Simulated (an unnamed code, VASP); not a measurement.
# Ti2CS2 (Ti2CS2 MXene bilayer, AB): VASP beside the unnamed code, part 2 of 2

Aim: how closely do two programs agree when they are given the same cell, functional and k mesh? Of the first pair: The structure shown is the start of the unnamed-code relaxation below; VASP solves that cell, so the two are compared at the walk's first step.

VASP 6.6.1 and the unnamed code.

So far: Set-up; the unnamed code: relaxation, PBE with D3(BJ).

### 3. VASP: single point, PBE with D3(BJ), start cell, pair 1

Level of this step: PBE with D3(BJ), no spin polarisation; plane waves and PAW (S, Ti_sv, C) (VASP).

The same cell, functional, mesh and smearing now go to VASP, with its own data sets.

Lines of VASP's logs that name or quote its potential files are left out.

The input, INCAR:

```
SYSTEM = Ti2CS2
PREC = Accurate
ENCUT = 520
EDIFF = 1E-06
NELM = 120
ISMEAR = -1
SIGMA = 0.05
LREAL = .FALSE.
ALGO = Normal
GGA = PE
IVDW = 12
NBANDS = 50
LASPH = .TRUE.
LORBIT = 11
LWAVE = .FALSE.
LCHARG = .FALSE.
ISIF = 2
LDIPOL = .TRUE.
IDIPOL = 3
DIPOL = 0.5 0.5 0.5
LVHAR = .TRUE.
GGA_COMPAT = .FALSE.
NELMDL = -8
KPAR = 2
```

The input, POSCAR:

```
Ti2CS2
1.0
    3.1002400000      0.0000000000      0.0000000000
   -1.5501200000      2.6848870000      0.0000000000
    0.0000000000      0.0000000000     60.6169840000
S Ti C
4 4 2
Direct
    0.3333332092      0.6666664184      0.3777819101
    0.6666666046      0.3333332092      0.4752544600
    0.6666666046      0.3333332092      0.5247455400
    0.0000000000      0.0000000000      0.6222180899
    0.6666666046      0.3333332092      0.4063378343
    0.3333332092      0.6666664184      0.4466985358
    0.0000000000      0.0000000000      0.5533014642
    0.6666666046      0.3333332092      0.5936621657
    0.0000000000      0.0000000000      0.4265181851
    0.3333332092      0.6666664184      0.5734818149
```

The input, KPOINTS:

```
Automatic mesh
0
Gamma
12 12 1
0 0 0
```

PAW data sets: S, Ti_sv and C (PBE family, release 64).

The run is started by

```sh
mpirun -np 2 vasp_std
```

Numbers of over 12 decimals in the logs are rounded to 6 here.

Output:

```text
[banner, memory and clock lines left out]
running    2 mpi-ranks, on    1 nodes
 distrk:  each k-point on    1 cores,    2 groups
 distr:  one band on    1 cores,    1 groups

 POSCAR found type information on POSCAR S TiC
 POSCAR found :  3 types and      10 ions
 LDA part: xc-table for (Slater+PW92), standard interpolation
|                                                                             |
|           W    W    AA    RRRRR   N    N  II  N    N   GGGG   !!!           |
|           W    W   A  A   R    R  NN   N  II  NN   N  G    G  !!!           |
|           W    W  A    A  R    R  N N  N  II  N N  N  G       !!!           |
|           W WW W  AAAAAA  RRRRR   N  N N  II  N  N N  G  GGG   !            |
|           WW  WW  A    A  R   R   N   NN  II  N   NN  G    G                |
|           W    W  A    A  R    R  N    N  II  N    N   GGGG   !!!           |
|                                                                             |
|     One of the lattice vectors is very long (>50 A), but AMIN is rather     |
|     large. This can spoil convergence since charge sloshing might occur     |
|     along the long lattice vector. If problems with convergence are         |
|     observed, try to decrease AMIN to a smaller value (e.g. 0.01).          |
|     Note: This warning only applies if the self-consistency cycle is        |
|     used.                                                                   |
|                                                                             |

 POSCAR, INCAR and KPOINTS ok, starting setup
 FFT: planning ... GRIDC
 FFT: planning ... GRID_SOFT
 FFT: planning ... GRID
 WAVECAR not read
 entering main loop
       N       E                     dE             d eps       ncg     rms          rms(c)
DAV:   1     0.875353311180E+03    0.87535E+03   -0.38448E+04  2316   0.139E+03
DAV:   2     0.404531826290E+02   -0.83490E+03   -0.80970E+03  2278   0.406E+02
DAV:   3    -0.781177903079E+02   -0.11857E+03   -0.11617E+03  2892   0.145E+02
DAV:   4    -0.918663141548E+02   -0.13749E+02   -0.13662E+02  2966   0.434E+01
DAV:   5    -0.931992657037E+02   -0.13330E+01   -0.13326E+01  2792   0.119E+01
DAV:   6    -0.932474345948E+02   -0.48169E-01   -0.48164E-01  2888   0.274E+00
DAV:   7    -0.932500188836E+02   -0.25843E-02   -0.25842E-02  2864   0.480E-01
DAV:   8    -0.932500618173E+02   -0.42934E-04   -0.42925E-04  2896   0.823E-02    0.330E+01
DAV:   9    -0.797386113651E+02    0.13511E+02   -0.14526E+02  2714   0.650E+01    0.178E+01
DAV:  10    -0.782438453288E+02    0.14948E+01   -0.63423E+01  2646   0.416E+01    0.114E+01
DAV:  11    -0.759378979571E+02    0.23059E+01   -0.11061E+01  2624   0.191E+01    0.583E+00
DAV:  12    -0.764059158423E+02   -0.46802E+00   -0.37034E+00  2896   0.108E+01    0.465E+00
DAV:  13    -0.763754595821E+02    0.30456E-01   -0.39374E+00  2812   0.118E+01    0.352E+00
DAV:  14    -0.759221090512E+02    0.45335E+00   -0.15912E+00  2808   0.682E+00    0.124E+00
[...]
DAV:  26    -0.759297715393E+02   -0.28650E-04   -0.22719E-06  1690   0.594E-03    0.285E-03
DAV:  27    -0.759297849296E+02   -0.13390E-04   -0.61589E-07  1450   0.398E-03    0.170E-03
DAV:  28    -0.759298035975E+02   -0.18668E-04   -0.31870E-07  1386   0.347E-03    0.171E-03
DAV:  29    -0.759298183645E+02   -0.14767E-04   -0.41251E-07  1434   0.210E-03    0.940E-04
DAV:  30    -0.759298240319E+02   -0.56674E-05   -0.15614E-07  1290   0.213E-03    0.768E-04
DAV:  31    -0.759298258826E+02   -0.18507E-05   -0.46185E-08  1178   0.922E-04    0.362E-04
DAV:  32    -0.759298274026E+02   -0.15200E-05   -0.34916E-08  1150   0.716E-04    0.422E-04
DAV:  33    -0.759298280064E+02   -0.60381E-06   -0.10630E-08  1132   0.648E-04
   1 F= -.79764182E+02 E0= -.79747383E+02  d E =-.335988E-01
```

OUTCAR, selected parts (step 3):

```text
ion  position               nearest neighbor table
   1  0.333  0.667  0.378-   5 2.49   5 2.49   5 2.49
   2  0.667  0.333  0.475-   6 2.49   6 2.49   6 2.49
   3  0.667  0.333  0.525-   7 2.49   7 2.49   7 2.49
   4  0.000  0.000  0.622-   8 2.49   8 2.49   8 2.49
   5  0.667  0.333  0.406-   9 2.17   9 2.17   9 2.17   1 2.49   1 2.49   1 2.49
   6  0.333  0.667  0.447-   9 2.17   9 2.17   9 2.17   2 2.49   2 2.49   2 2.49
   7  0.000  0.000  0.553-  10 2.17  10 2.17  10 2.17   3 2.49   3 2.49   3 2.49
   8  0.667  0.333  0.594-  10 2.17  10 2.17  10 2.17   4 2.49   4 2.49   4 2.49
   9  0.000  0.000  0.427-   6 2.17   5 2.17   5 2.17   6 2.17   6 2.17   5 2.17
  10  0.333  0.667  0.573-   7 2.17   8 2.17   8 2.17   7 2.17   7 2.17   8 2.17

  LATTYP: Found a hexagonal cell.
 ALAT       =     3.1002400000
 C/A-ratio  =    19.5523520760

 Subroutine GETGRP returns: Found 12 space group operations
 (whereof  6 operations were pure point group operations)

The static configuration has the point symmetry C_3v.
 The point group associated with its full space group is D_3d.

 Found     19 irreducible k-points:

   k-points           NKPTS =     19   k-points in BZ     NKDIM =     19   number of bands    NBANDS=     50

   dimension x,y,z NGX =    24 NGY =   24 NGZ =  480
   dimension x,y,z NGXF=    48 NGYF=   48 NGZF=  960

   ENCUT  =  520.0 eV  38.22 Ry    6.18 a.u.   5.76  5.76112.71*2*pi/ulx,y,z

   NELECT =      80.0000    total number of electrons

 k-points in reciprocal lattice and weights: Automatic mesh
   0.00000000  0.00000000  0.00000000       0.007
   0.08333333 -0.00000000  0.00000000       0.042
   0.16666667 -0.00000000  0.00000000       0.042
   0.25000000 -0.00000000  0.00000000       0.042
   0.33333333 -0.00000000  0.00000000       0.042
   0.41666667 -0.00000000  0.00000000       0.042
   0.50000000 -0.00000000  0.00000000       0.021
   0.08333333  0.08333333  0.00000000       0.042
   0.16666667  0.08333333  0.00000000       0.083
[...]
0.33333333  0.25000000  0.00000000       0.083
   0.33333333  0.33333333  0.00000000       0.014

 dipolmoment           0.000000      0.000000     -0.000000 electrons x Angstroem

 average (electrostatic) potential at core
       1 -93.2311       2 -93.2778       3 -93.2778       4 -93.2311       5 -83.0096
       6 -83.0203       7 -83.0203       8 -83.0096       9 -56.1594      10 -56.1594

 E-fermi :  -2.1283

 k-point     1 :       0.0000    0.0000    0.0000
  band No.  band energies     occupation
    ...
     32      -3.1502      2.00000
     33      -2.3359      1.96901
     34      -2.3359      1.96901
     35      -2.2998      1.93719
     36      -2.2998      1.93719
     37      -1.6919      0.00032
     38      -1.4043      0.00000
     39      -1.2153      0.00000
     40      -1.2153      0.00000
     41      -1.2084      0.00000
    ...

 k-point     2 :       0.0833   -0.0000    0.0000
  band No.  band energies     occupation
    ...
     32      -3.3517      2.00000
     33      -2.6630      1.99995
     34      -2.4997      1.99881
     35      -2.3510      1.97697
     36      -2.3077      1.94615
     37      -1.9672      0.07661
     38      -1.8440      0.00676
     39      -1.5845      0.00004
     40      -1.5804      0.00003
     41      -1.5518      0.00002
    ...

 k-point     3 :       0.1667   -0.0000    0.0000
  band No.  band energies     occupation
    ...
     34      -3.1774      2.00000
     35      -3.0490      2.00000
     36      -2.7876      2.00000
     37      -2.4859      1.99843
     38      -2.4271      1.99493
     39      -1.9775      0.09327
     40      -1.9275      0.03536
     41      -1.8392      0.00614
     42      -1.7261      0.00064
     43      -0.7818      0.00000
    ...

 Edisp (eV)   -3.83435

  Total       0.11526     0.11526   -12.79695     0.00000     0.00000     0.00000
  in kB       0.36598     0.36598   -40.63512     0.00000     0.00000     0.00000
  external pressure =      -13.30 kB  Pullay stress =        0.00 kB

  energy-cutoff  :      520.00
  volume of cell :      504.56
      direct lattice vectors                 reciprocal lattice vectors
     3.100240000  0.000000000  0.000000000     0.322555673  0.186227577  0.000000000
    -1.550120000  2.684887000  0.000000000     0.000000000  0.372455154  0.000000000
     0.000000000  0.000000000 60.616984000     0.000000000  0.000000000  0.016497027

 POSITION                                       TOTAL-FORCE (eV/Angst)
 -----------------------------------------------------------------------------------
      0.00000      1.78992     22.90000         0.000000     -0.000000      1.512007
      1.55012      0.89496     28.80849         0.000000      0.000000     -1.903533
      1.55012      0.89496     31.80849        -0.000000     -0.000000      1.903533
      0.00000      0.00000     37.71698        -0.000000      0.000000     -1.512007
      1.55012      0.89496     24.63097         0.000000     -0.000000     -0.949456
      0.00000      1.78992     27.07752        -0.000000      0.000000      1.109842
      0.00000      0.00000     33.53947         0.000000     -0.000000     -1.109842
      1.55012      0.89496     35.98601        -0.000000     -0.000000      0.949456
      0.00000      0.00000     25.85425        -0.000000     -0.000000     -0.039027
      0.00000      1.78992     34.76274        -0.000000      0.000000      0.039027
 -----------------------------------------------------------------------------------
    total drift:                               -0.000000      0.003232      0.000202

  FREE ENERGIE OF THE ION-ELECTRON SYSTEM (eV)
  ---------------------------------------------------
  free  energy   TOTEN  =       -79.7641822297 eV

  energy  without entropy=      -79.7305833874  energy(sigma->0) =      -79.74738281

 vacuum level on the upper side and lower side of the slab         3.773         3.773

 total charge
# of ion       s       p       d       tot
------------------------------------------
    1        1.375   2.287   0.000   3.662
    2        1.380   2.287   0.000   3.667
    3        1.380   2.287   0.000   3.667
    4        1.375   2.287   0.000   3.662
    5        2.190   6.210   1.905  10.305
    6        2.190   6.210   1.906  10.306
    7        2.190   6.210   1.906  10.306
    8        2.190   6.210   1.905  10.305
    9        0.892   1.506   0.000   2.398
   10        0.892   1.506   0.000   2.398
--------------------------------------------------
tot         16.053  37.001   7.622  60.677

[... 3 further parts left out ...]
```

This run has no spin polarisation, so a moment on Ti, if there is one, isn't seen.

### 4. Side by side

Known differences besides the potentials themselves: the unnamed code cuts the interaction across the vacuum, VASP repeats the sheet with a dipole correction (LDIPOL); the cutoff is 420 eV in the unnamed code and 520 eV in VASP. Total energies have different zeros and are not compared.

Forces (eV/Å; atoms numbered as in POSCAR):

```
atom       unnamed x, y, z          VASP x, y, z
  S1   0.000, 0.000, 1.510   0.000, 0.000, 1.512
  S2  0.000, 0.000, -1.900  0.000, 0.000, -1.904
  S3   0.000, 0.000, 1.900   0.000, 0.000, 1.904
  S4  0.000, 0.000, -1.510  0.000, 0.000, -1.512
 Ti5  0.000, 0.000, -0.927  0.000, 0.000, -0.949
 Ti6   0.000, 0.000, 1.090   0.000, 0.000, 1.110
 Ti7  0.000, 0.000, -1.090  0.000, 0.000, -1.110
 Ti8   0.000, 0.000, 0.927   0.000, 0.000, 0.949
  C9  0.000, 0.000, -0.040  0.000, 0.000, -0.039
 C10   0.000, 0.000, 0.040   0.000, 0.000, 0.039
```

The forces differ by 7.8 meV/Å r.m.s., which is 1.1 % of the r.m.s. force of 0.732 eV/Å (both taken over all components). Where the cell holds vacuum, a pressure given here is an average over it and none of the material.

### 5. The unnamed code: relaxation, PBE with D3(BJ)

This run makes the geometry at which the two programs are then compared.

The structure compared here is the end of the unnamed-code relaxation.

This is the run of step 2 again, met here at its other cell.

### 6. VASP: single point, PBE with D3(BJ), relaxed cell, pair 2

The same cell, functional, mesh and smearing now go to VASP, with its own data sets.

INCAR is that of step 3.

The input, POSCAR:

```
Ti2CS2
1.0
    3.1614134501      0.0000000000      0.0000000000
   -1.5807067251      2.7378643597      0.0000000000
    0.0000000000      0.0000000000     60.6169840365
S Ti C
4 4 2
Direct
    0.3333333333      0.6666666667      0.3822387151
    0.6666666667      0.3333333333      0.4730440748
    0.6666666667      0.3333333333      0.5269559252
    0.0000000000      0.0000000000      0.6177612849
    0.6666666667      0.3333333333      0.4078172713
    0.3333333333      0.6666666667      0.4476767926
    0.0000000000      0.0000000000      0.5523232074
    0.6666666667      0.3333333333      0.5921827287
    0.0000000000      0.0000000000      0.4276942733
    0.3333333333      0.6666666667      0.5723057267
```

KPOINTS is that of step 3.

The run is started by

```sh
mpirun -np 2 vasp_std
```

Output:

```text
[banner, memory and clock lines left out]
running    2 mpi-ranks, on    1 nodes
[...]
LDA part: xc-table for (Slater+PW92), standard interpolation
 [... a notice as in an earlier step ...]

 POSCAR, INCAR and KPOINTS ok, starting setup
[...]
entering main loop
       N       E                     dE             d eps       ncg     rms          rms(c)
DAV:   1     0.881510535801E+03    0.88151E+03   -0.38337E+04  2268   0.139E+03
DAV:   2     0.372859782327E+02   -0.84422E+03   -0.82168E+03  2336   0.403E+02
DAV:   3    -0.793722300446E+02   -0.11666E+03   -0.11410E+03  2830   0.145E+02
DAV:   4    -0.931441656252E+02   -0.13772E+02   -0.13718E+02  3038   0.433E+01
[...]
DAV:  32    -0.766618247564E+02   -0.11929E-05   -0.36377E-08  1062   0.819E-04    0.350E-04
DAV:  33    -0.766618258381E+02   -0.10817E-05   -0.19295E-08  1046   0.709E-04    0.117E-04
DAV:  34    -0.766618264250E+02   -0.58691E-06   -0.96628E-09  1046   0.391E-04
   1 F= -.80444525E+02 E0= -.80437417E+02  d E =-.142143E-01
```

Hardware: 2 MPI ranks of Intel Xeon Platinum 8375C at 2.90GHz (Ice Lake), shared host.

Parts of OUTCAR (step 6):

```text
 Edisp (eV)   -3.78270

  Total      -0.00418    -0.00418     0.03573     0.00000    -0.00000    -0.00000
  in kB      -0.01275    -0.01275     0.10910     0.00000    -0.00000    -0.00000
  external pressure =        0.03 kB  Pullay stress =        0.00 kB

 POSITION                                       TOTAL-FORCE (eV/Angst)
 -----------------------------------------------------------------------------------
     -0.00000      1.82524     23.17016        -0.000000     -0.000000     -0.002589
      1.58071      0.91262     28.67451         0.000000      0.000000     -0.001237
      1.58071      0.91262     31.94248        -0.000000     -0.000000      0.001237
      0.00000      0.00000     37.44683         0.000000     -0.000000      0.002589
      1.58071      0.91262     24.72065        -0.000000      0.000000     -0.013962
     -0.00000      1.82524     27.13682        -0.000000     -0.000000      0.012626
      0.00000      0.00000     33.48017         0.000000      0.000000     -0.012626
      1.58071      0.91262     35.89633         0.000000     -0.000000      0.013962
      0.00000      0.00000     25.92554        -0.000000      0.000000      0.002013
     -0.00000      1.82524     34.69145         0.000000     -0.000000     -0.002013
 -----------------------------------------------------------------------------------
    total drift:                               -0.000000      0.000000      0.000000

  FREE ENERGIE OF THE ION-ELECTRON SYSTEM (eV)
  ---------------------------------------------------
  free  energy   TOTEN  =       -80.4445246067 eV

  energy  without entropy=      -80.4303103517  energy(sigma->0) =      -80.43741748

[... 1 part as in an earlier step ...]

[... 2 further parts left out ...]
[key lines of the parts left out:]
E-fermi :  -2.4736
```

### 7. Side by side

The largest component of a force difference here is 13 meV/Å. Where the cell holds vacuum, a pressure given here is an average over it and none of the material.

### 8. Summary of results

```yaml
r_m_s_force_difference_single_point_pbe_with_d3_bj_start_cell_pair_1: 1.1 % of the r.m.s. force
r_m_s_force_difference_single_point_pbe_with_d3_bj_relaxed_cell_pair_2: 4.3 meV/Å
```

**Reading.** The r.m.s. force difference is 4.3 meV/Å (single point, PBE with D3(BJ), relaxed cell, pair 2), within the 12 meV/Å picked in this series as the mark of a large difference. How closely two codes agree says nothing of how well the functional describes the real material.

[Lines on the potential files, build, host, timing and source positions are cut from VASP's logs without a mark.]

[Logs are printed without paths, hosts, clocks, repeated set-up lines and the standing remarks that a program may print on its own settings, such as how far it seeks lower states.]

[Hosts, paths, dates, database ids (printed as entryN), source tags and the programs' standing remarks are cut or masked in the printed files.]

[VASP runs that did not converge can be left out without a line of their own.]
